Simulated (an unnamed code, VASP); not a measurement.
# Cross-check of NbGe2N4 (NbGe2N4 monolayer) between VASP and the unnamed code, part 2 of 2

Wanted: the spread between two codes on one cell, functional and k mesh. Of the first pair: The structure shown is the start of the unnamed-code relaxation below; VASP solves that cell, so the two are compared at the walk's first step.

VASP 6.6.1 and the unnamed code.

So far: The structure; the unnamed code: relaxation, PBE with D3(BJ).

**3. VASP: single point, PBE with D3(BJ), start cell, pair 1**

Level of this step: PBE with D3(BJ), spin-polarised from a ferromagnetic start; plane waves and PAW (N, Ge_d, Nb_sv) (VASP).

The same cell, functional, mesh and smearing now go to VASP, with its own data sets.

Lines of VASP's logs that name or quote its potential files are left out.

INCAR reads:

```
SYSTEM = NbGe2N4
PREC = Accurate
ENCUT = 520
EDIFF = 1E-06
NELM = 200
ISMEAR = -1
SIGMA = 0.05
LREAL = .FALSE.
ALGO = Normal
GGA = PE
IVDW = 12
NBANDS = 42
ISPIN = 2
MAGMOM = 0.01 0 0 0.01 0 0 0.32
LASPH = .TRUE.
LMAXMIX = 4
LORBIT = 11
LWAVE = .FALSE.
LCHARG = .FALSE.
ISIF = 2
LDIPOL = .TRUE.
IDIPOL = 3
DIPOL = 0.5 0.5 0.5
LVHAR = .TRUE.
GGA_COMPAT = .FALSE.
NELMDL = -8
KPAR = 2
```

POSCAR reads:

```
NbGe2N4
1.0
    3.0200000000      0.0000000000      0.0000000000
   -1.5100000000      2.6153970000      0.0000000000
    0.0000000000      0.0000000000     45.8256820000
N Ge Nb
4 2 1
Direct
    0.0000000000      0.0000000000      0.4189790345
    0.3333333333      0.6666666667      0.4719572750
    0.3333333333      0.6666666667      0.5280427250
    0.0000000000      0.0000000000      0.5810209655
    0.3333333333      0.6666666667      0.4318051175
    0.3333333333      0.6666666667      0.5681948825
    0.0000000000      0.0000000000      0.5000000000
```

KPOINTS reads:

```
Automatic mesh
0
Gamma
12 12 1
0 0 0
```

The projector-augmented-wave data sets are N, Ge_d and Nb_sv (PBE family, release 64).

Started as:

```console
mpirun -np 2 vasp_std
```

Numbers of over 12 decimals in the logs are rounded to 6 here.

What it wrote:

```text
[banner, memory and clock lines left out]
running    2 mpi-ranks, on    1 nodes
 distrk:  each k-point on    1 cores,    2 groups
 distr:  one band on    1 cores,    1 groups

 POSCAR found type information on POSCAR N GeNb
 POSCAR found :  3 types and       7 ions
 LDA part: xc-table for (Slater+PW92), standard interpolation
 POSCAR, INCAR and KPOINTS ok, starting setup
 FFT: planning ... GRIDC
 FFT: planning ... GRID_SOFT
 FFT: planning ... GRID
 WAVECAR not read
 entering main loop
       N       E                     dE             d eps       ncg     rms          rms(c)
DAV:   1     0.689864389184E+03    0.68986E+03   -0.29087E+04  4184   0.177E+03
DAV:   2     0.537141241199E+02   -0.63615E+03   -0.60820E+03  3990   0.548E+02
DAV:   3    -0.563038799300E+02   -0.11002E+03   -0.10895E+03  4900   0.185E+02
DAV:   4    -0.640591754069E+02   -0.77553E+01   -0.76787E+01  4962   0.601E+01
DAV:   5    -0.644923715427E+02   -0.43320E+00   -0.43241E+00  5640   0.103E+01
DAV:   6    -0.645048953864E+02   -0.12524E-01   -0.12513E-01  4776   0.156E+00
DAV:   7    -0.645055149681E+02   -0.61958E-03   -0.61921E-03  5278   0.303E-01
DAV:   8    -0.645055388253E+02   -0.23857E-04   -0.23844E-04  4924   0.532E-02    0.197E+01
DAV:   9    -0.550384425622E+02    0.94671E+01   -0.36885E+01  4856   0.490E+01    0.732E+00
DAV:  10    -0.546919680120E+02    0.34647E+00   -0.45995E+00  4286   0.134E+01    0.479E+00
DAV:  11    -0.546145695101E+02    0.77399E-01   -0.37613E-01  5044   0.493E+00    0.224E+00
DAV:  12    -0.545935926520E+02    0.20977E-01   -0.89295E-02  4204   0.198E+00    0.530E-01
DAV:  13    -0.545858510574E+02    0.77416E-02   -0.10034E-02  4950   0.825E-01    0.396E-01
DAV:  14    -0.545692848241E+02    0.16566E-01   -0.17508E-03  3772   0.249E-01    0.308E-01
[...]
DAV:  32    -0.546077151588E+02   -0.27951E-03   -0.39478E-06  2956   0.382E-03    0.105E-03
DAV:  33    -0.546077768890E+02   -0.61730E-04   -0.17235E-07  3006   0.194E-03    0.649E-04
DAV:  34    -0.546078087656E+02   -0.31877E-04   -0.20891E-07  2600   0.135E-03    0.458E-04
DAV:  35    -0.546078390824E+02   -0.30317E-04   -0.59699E-07  2684   0.146E-03    0.294E-04
DAV:  36    -0.546078523320E+02   -0.13250E-04   -0.24730E-07  2742   0.106E-03    0.157E-04
DAV:  37    -0.546078573864E+02   -0.50544E-05   -0.66344E-08  2706   0.708E-04    0.953E-05
DAV:  38    -0.546078593743E+02   -0.19879E-05   -0.18259E-08  2608   0.505E-04    0.600E-05
DAV:  39    -0.546078601078E+02   -0.73355E-06   -0.91011E-09  2550   0.376E-04
   1 F= -.56369227E+02 E0= -.56361166E+02  d E =-.161227E-01  mag=     0.7897
```

OUTCAR, selected parts (step 3):

```text
ion  position               nearest neighbor table
   1  0.000  0.000  0.419-   5 1.84   5 1.84   5 1.84
   2  0.333  0.667  0.472-   5 1.84   7 2.17   7 2.17   7 2.17
   3  0.333  0.667  0.528-   6 1.84   7 2.17   7 2.17   7 2.17
   4  0.000  0.000  0.581-   6 1.84   6 1.84   6 1.84
   5  0.333  0.667  0.432-   2 1.84   1 1.84   1 1.84   1 1.84
   6  0.333  0.667  0.568-   3 1.84   4 1.84   4 1.84   4 1.84
   7  0.000  0.000  0.500-   2 2.17   3 2.17   2 2.17   3 2.17   2 2.17   3 2.17

  LATTYP: Found a hexagonal cell.
 ALAT       =     3.0200000000
 C/A-ratio  =    15.1740668874

 Subroutine GETGRP returns: Found 12 space group operations
 (whereof 12 operations were pure point group operations)

The static configuration has the point symmetry D_3h.

 Found     19 irreducible k-points:

   k-points           NKPTS =     19   k-points in BZ     NKDIM =     19   number of bands    NBANDS=     42

   dimension x,y,z NGX =    24 NGY =   24 NGZ =  350
   dimension x,y,z NGXF=    48 NGYF=   48 NGZF=  700

   ENCUT  =  520.0 eV  38.22 Ry    6.18 a.u.   5.62  5.62 85.21*2*pi/ulx,y,z

   NELECT =      61.0000    total number of electrons

 k-points in reciprocal lattice and weights: Automatic mesh
   0.00000000  0.00000000  0.00000000       0.007
   0.08333333  0.00000000  0.00000000       0.042
   0.16666667 -0.00000000  0.00000000       0.042
   0.25000000  0.00000000  0.00000000       0.042
   0.33333333  0.00000000  0.00000000       0.042
   0.41666667  0.00000000  0.00000000       0.042
   0.50000000  0.00000000  0.00000000       0.021
   0.08333333  0.08333333  0.00000000       0.042
   0.16666667  0.08333333  0.00000000       0.083
[...]
0.33333333  0.25000000  0.00000000       0.083
   0.33333333  0.33333333  0.00000000       0.014

 dipolmoment           0.000000      0.000000     -0.000000 electrons x Angstroem

 average (electrostatic) potential at core
       1 -71.6058       2 -70.9651       3 -70.9651       4 -71.6058       5 -82.5303
       6 -82.5303       7 -91.6525

 E-fermi :  -2.6909

 spin component 1
 k-point     1 :       0.0000    0.0000    0.0000
  band No.  band energies     occupation
    ...
     26      -5.4725      1.00000
     27      -5.4725      1.00000
     28      -4.5832      1.00000
     29      -4.5832      1.00000
     30      -4.3912      1.00000
     31      -2.5844      0.10629
     32      -0.3692      0.00000
     33      -0.1525      0.00000
     34       0.5129      0.00000
     35       0.5129      0.00000
    ...

 k-point     2 :       0.0833    0.0000    0.0000
  band No.  band energies     occupation
    ...
     26      -5.8212      1.00000
     27      -5.5466      1.00000
     28      -4.8132      1.00000
     29      -4.7050      1.00000
     30      -4.2009      1.00000
     31      -2.4836      0.01557
     32      -0.3320      0.00000
     33      -0.0852      0.00000
     34       0.5081      0.00000
     35       0.9192      0.00000
    ...

 k-point     3 :       0.1667   -0.0000    0.0000
  band No.  band energies     occupation
    ...
     27      -5.4485      1.00000
     28      -5.0911      1.00000
     29      -5.0123      1.00000
     30      -4.2515      1.00000
     31      -2.7318      0.69366
     32      -0.2908      0.00000
     33       0.2562      0.00000
     34       0.5149      0.00000
     35       1.5562      0.00000
     36       1.5740      0.00000
    ...

 k-point     4 :       0.2500    0.0000    0.0000
  band No.  band energies     occupation
    ...
     27      -5.4050      1.00000
     28      -5.3846      1.00000
     29      -5.0459      1.00000
     30      -4.4898      1.00000
     31      -3.2018      0.99996
     32      -0.1175      0.00000
     33       0.4391      0.00000
     34       0.5984      0.00000
     35       1.8004      0.00000
     36       2.0253      0.00000
    ...

 k-point     5 :       0.3333    0.0000    0.0000
  band No.  band energies     occupation
    ...
     27      -5.7154      1.00000
     28      -5.2094      1.00000
     29      -4.7021      1.00000
     30      -4.6174      1.00000
     31      -3.4069      1.00000
     32       0.0172      0.00000
     33       0.4486      0.00000
     34       0.8190      0.00000
     35       1.4526      0.00000
     36       2.0628      0.00000
    ...

 k-point     6 :       0.4167    0.0000    0.0000
  band No.  band energies     occupation
    ...
     27      -5.9371      1.00000
     28      -4.9717      1.00000
     29      -4.8286      1.00000
     30      -4.3209      1.00000
     31      -3.3918      1.00000
     32       0.0928      0.00000
     33       0.3134      0.00000
     34       1.1171      0.00000
     35       1.2226      0.00000
     36       2.0807      0.00000
    ...

 Edisp (eV)   -1.76137

  Total       3.37268     3.37268    -0.80062     0.00000     0.00000     0.00000
  in kB      14.92907    14.92907    -3.54390     0.00000     0.00000     0.00000
  external pressure =        8.77 kB  Pullay stress =        0.00 kB

  energy-cutoff  :      520.00
  volume of cell :      361.95
      direct lattice vectors                 reciprocal lattice vectors
     3.020000000  0.000000000  0.000000000     0.331125828  0.191175565  0.000000000
    -1.510000000  2.615397000  0.000000000     0.000000000  0.382351131  0.000000000
     0.000000000  0.000000000 45.825682000     0.000000000  0.000000000  0.021821825

 POSITION                                       TOTAL-FORCE (eV/Angst)
 -----------------------------------------------------------------------------------
      0.00000      0.00000     19.20000         0.000000      0.000000     -0.470887
     -0.00000      1.74360     21.62776         0.000000      0.000000      1.722777
     -0.00000      1.74360     24.19792         0.000000      0.000000     -1.722777
      0.00000      0.00000     26.62568         0.000000     -0.000000      0.470887
     -0.00000      1.74360     19.78776        -0.000000     -0.000000     -0.032756
     -0.00000      1.74360     26.03792        -0.000000     -0.000000      0.032756
      0.00000      0.00000     22.91284        -0.000000     -0.000000      0.000000
 -----------------------------------------------------------------------------------
    total drift:                                0.000001     -0.000003     -0.000000

  FREE ENERGIE OF THE ION-ELECTRON SYSTEM (eV)
  ---------------------------------------------------
  free  energy   TOTEN  =       -56.3692274914 eV

  energy  without entropy=      -56.3531048293  energy(sigma->0) =      -56.36116616

 vacuum level on the upper side and lower side of the slab         2.955         2.955

 total charge
# of ion       s       p       d       tot
------------------------------------------
    1        1.239   2.554   0.000   3.793
    2        1.243   2.518   0.000   3.762
    3        1.243   2.518   0.000   3.762
    4        1.239   2.554   0.000   3.793
    5        1.019   1.380  10.367  12.766
    6        1.019   1.380  10.367  12.766
    7        2.178   6.089   2.300  10.566
--------------------------------------------------
tot          9.181  18.994  23.034  51.208

 magnetization (x)
# of ion       s       p       d       tot
------------------------------------------
    1        0.000   0.005   0.000   0.005
    2       -0.001   0.001   0.000  -0.000
    3       -0.001   0.001   0.000  -0.000
    4        0.000   0.005   0.000   0.005
    5        0.003   0.006   0.002   0.010
    6        0.003   0.006   0.002   0.010
    7        0.004   0.016   0.502   0.523
--------------------------------------------------
tot          0.008   0.039   0.505   0.552

[... 6 further parts left out ...]
```

**4. Differences**

Known differences besides the potentials themselves: VASP starts from the moments at which the unnamed code ended; the unnamed code cuts the interaction across the vacuum, VASP repeats the sheet with a dipole correction (LDIPOL); the cutoff is 420 eV in the unnamed code and 520 eV in VASP. Total energies have different zeros and are not compared.

Forces (eV/Å; atoms numbered as in POSCAR):

| atom | unnamed code x, y, z | VASP x, y, z |
| --- | --- | --- |
| N1 | 0.000, 0.000, -0.517 | 0.000, 0.000, -0.471 |
| N2 | 0.000, 0.000, 1.745 | 0.000, 0.000, 1.723 |
| N3 | 0.000, 0.000, -1.745 | 0.000, 0.000, -1.723 |
| N4 | 0.000, 0.000, 0.517 | 0.000, 0.000, 0.471 |
| Ge5 | 0.000, 0.000, -0.022 | 0.000, 0.000, -0.033 |
| Ge6 | 0.000, 0.000, 0.022 | 0.000, 0.000, 0.033 |
| Nb7 | 0.000, 0.000, 0.000 | 0.000, 0.000, 0.000 |

The forces differ by 16 meV/Å r.m.s., which is 2.9 % of the r.m.s. force of 0.551 eV/Å (both taken over all components). Moments aren't recorded for both runs of this pair, so they may hold unlike magnetic states. Where the cell holds vacuum, a pressure given here is an average over it and none of the material.

**5. The unnamed code: relaxation, PBE with D3(BJ)**

This run makes the geometry at which the two programs are then compared.

The structure compared here is the end of the unnamed-code relaxation.

This is the run of step 2 again, met here at its other cell.

**6. VASP: single point, PBE with D3(BJ), relaxed cell, pair 2**

The same cell, functional, mesh and smearing now go to VASP, with its own data sets.

INCAR is that of step 3.

POSCAR reads:

```
NbGe2N4
1.0
    3.0604201219      0.0000000000      0.0000000000
   -1.5302100609      2.6504015718      0.0000000000
    0.0000000000      0.0000000000     45.8256820729
N Ge Nb
4 2 1
Direct
    0.0000000000      0.0000000000      0.4191615752
    0.3333333333      0.6666666667      0.4734417310
    0.3333333333      0.6666666667      0.5265582690
    0.0000000000      0.0000000000      0.5808384248
    0.3333333333      0.6666666667      0.4325441091
    0.3333333333      0.6666666667      0.5674558909
    0.0000000000      0.0000000000      0.5000000000
```

KPOINTS is that of step 3.

Started as:

```console
mpirun -np 2 vasp_std
```

What it wrote:

```text
[... set-up lines as in an earlier step ...]
 entering main loop
       N       E                     dE             d eps       ncg     rms          rms(c)
DAV:   1     0.675982282163E+03    0.67598E+03   -0.28982E+04  4182   0.174E+03
DAV:   2     0.520935406528E+02   -0.62389E+03   -0.59914E+03  3978   0.537E+02
DAV:   3    -0.566973131947E+02   -0.10879E+03   -0.10769E+03  4950   0.184E+02
DAV:   4    -0.640460352556E+02   -0.73487E+01   -0.72827E+01  4958   0.580E+01
[...]
DAV:  36    -0.547995037088E+02   -0.35075E-05   -0.37566E-08  2776   0.632E-04    0.793E-05
DAV:  37    -0.547995049308E+02   -0.12220E-05   -0.12733E-08  2504   0.436E-04    0.541E-05
DAV:  38    -0.547995056088E+02   -0.67802E-06   -0.89826E-09  2512   0.350E-04
   1 F= -.56523172E+02 E0= -.56515142E+02  d E =-.160599E-01  mag=     0.7417
```

Parts of OUTCAR (step 6):

```text
 Edisp (eV)   -1.72367

  Total      -0.24827    -0.24827    -0.23688    -0.00000     0.00000    -0.00000
  in kB      -1.07013    -1.07013    -1.02101    -0.00000     0.00000    -0.00000
  external pressure =       -1.05 kB  Pullay stress =        0.00 kB

 POSITION                                       TOTAL-FORCE (eV/Angst)
 -----------------------------------------------------------------------------------
      0.00000      0.00000     19.20837        -0.000000     -0.000000      0.036603
     -0.00000      1.76693     21.69579         0.000000      0.000000     -0.012276
     -0.00000      1.76693     24.12989         0.000000     -0.000000      0.012276
      0.00000      0.00000     26.61732        -0.000000     -0.000000     -0.036603
     -0.00000      1.76693     19.82163         0.000000      0.000000     -0.011428
     -0.00000      1.76693     26.00405         0.000000     -0.000000      0.011428
      0.00000      0.00000     22.91284        -0.000000      0.000000      0.000000
 -----------------------------------------------------------------------------------
    total drift:                                0.000002     -0.000001     -0.000000

  FREE ENERGIE OF THE ION-ELECTRON SYSTEM (eV)
  ---------------------------------------------------
  free  energy   TOTEN  =       -56.5231718990 eV

  energy  without entropy=      -56.5071120287  energy(sigma->0) =      -56.51514196

 magnetization (x)
# of ion       s       p       d       tot
------------------------------------------
    1        0.000   0.005   0.000   0.006
    2       -0.001  -0.003   0.000  -0.004
    3       -0.001  -0.003   0.000  -0.004
    4        0.000   0.005   0.000   0.006
    5        0.003   0.005   0.001   0.009
    6        0.003   0.005   0.001   0.009
    7        0.004   0.014   0.475   0.493
--------------------------------------------------
tot          0.008   0.029   0.477   0.514

[... 1 part as in an earlier step ...]

[... 2 further parts left out ...]
[key lines of the parts left out:]
E-fermi :  -2.6694
```

**7. Side by side**

What differs besides the data sets and the points named for the pairs above, as far as they apply: site moments are counted in spheres of each program's own size. Total energies have different zeros and are not compared.

The two programs side by side:

| quantity | unnamed code | VASP | difference |
| --- | --- | --- | --- |
| total moment (μB) | 0.74 | 0.74 | 0.00 |
| moment on Nb7 (μB) | 0.32 | 0.49 | -0.18 |

The largest component of a force difference here is 36 meV/Å. Where the cell holds vacuum, a pressure given here is an average over it and none of the material.

**8. Outcome**

```
r.m.s. force difference (single point, PBE with D3(BJ), start cell, pair 1)   : 2.9 % of the r.m.s. force
r.m.s. force difference (single point, PBE with D3(BJ), relaxed cell, pair 2) : 12 meV/Å
```

The r.m.s. force difference is 12 meV/Å (single point, PBE with D3(BJ), relaxed cell, pair 2), at about the 12 meV/Å picked in this series as the mark of a large difference. What causes the difference of the single point, PBE with D3(BJ), relaxed cell, pair 2 pair stays open here. How closely two codes agree says nothing of how well the functional describes the real material.

[Lines on the potential files, build, host, timing and source positions are cut from VASP's logs without a mark.]

[Logs are printed without paths, hosts, clocks, repeated set-up lines and the standing remarks that a program may print on its own settings, such as how far it seeks lower states.]

[Hosts, paths, dates, database ids (printed as entryN), source tags and the programs' standing remarks are cut or masked in the printed files.]

[VASP runs that did not converge can be left out without a line of their own.]
